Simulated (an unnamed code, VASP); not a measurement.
## One calculation of MgBe2SeO2, two programs

```
CELL_PARAMETERS angstrom
4.12615 0.00000 0.00000
-2.06308 3.57335 0.00000
0.00000 0.00000 6.47540
ATOMIC_POSITIONS crystal
Mg 0.33333 0.66667 0.50000
Be 0.66667 0.33333 0.00000
Be 0.00000 0.00000 0.50000
Se 0.33333 0.66667 0.00000
O 0.66667 0.33333 0.26722
O 0.66667 0.33333 0.73278
```

Alike in both runs: task relaxation of cell and atoms; functional PBE; k mesh 6 × 6 × 4; occupations gaussian, width 0.1 eV; no spin polarisation.

|  | VASP | unnamed code |
| --- | --- | --- |
| version | VASP 6.6.1 | unnamed code |
| potentials or method | VASP PAW PBE potentials, release 64 (Mg, Be, Se, O) | scalar-relativistic, plane waves, PAW |
| plane-wave cutoff (eV) | 600 | 420 |
| valence electrons in the cell | 24 | 42 |

The unnamed code gave:

| Item | Value |
| --- | --- |
| gap on the k mesh at the Fermi level, each at its own relaxed structure (eV) | none |
| relaxed volume (Å³/atom) | 13.07 |
| relaxed cell length with the largest relative difference (Å) | 5.707 |
| energy change over the relaxation (meV/atom) | -186 |

Which values does VASP return?

gap on the k mesh at the Fermi level, each at its own relaxed structure (eV): none; relaxed volume (Å³/atom): 13.06; relaxed cell length with the largest relative difference (Å): 5.704; energy change over the relaxation (meV/atom): -189.

A gap of «none» marks a metal or a gap that the smearing closes. The two sets of potentials don't hold the same shells in valence.

Caveats: the volume moved by over 15 % (VASP).

Cost of the runs:

|  | VASP | unnamed code |
| --- | --- | --- |
| wall time | not given | 23 s |
| run on | 1 core | 1 thread |
| processor | AMD EPYC 9R45 (Zen 5) | Intel Xeon 6975P-C (Granite Rapids) |
| launch command | `mpirun -np 1 vasp_std > vasp.out` | `dft run input.yaml --threads 1 --pin off --max-ram 2560MiB --backend cpu --events-out ev --progress --plain --runs-dir out` |

Each time is that of a single run on a shared host, so it is rough. The unnamed code's time covers its whole relaxation, of 9 steps. The unnamed code was a development build.
